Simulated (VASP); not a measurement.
Bulk ZnSe (zinc blende) strained as in a thick (110) film, with no vacuum in the cell: uniaxial in-plane strain along [001], the other in-plane axis held at its unstrained length, normal axis and ions relaxed with PBEsol. Gaps from mBJ with SOC in VASP (PAW), over mesh and path in the film cell's folded zone.

```csv
strain (%),gap (eV)
-1,2.722
+1,2.693
```

Question: Take the line through the two rows and predict the gap at -2 %.

Answer: The slope is -0.014 eV per cent, which gives 2.708 + (-0.014)(-2) = 2.74 eV. The run gave 2.73 eV, -0.01 eV from the line.

The compound is ZnSe in the zinc blende structure.
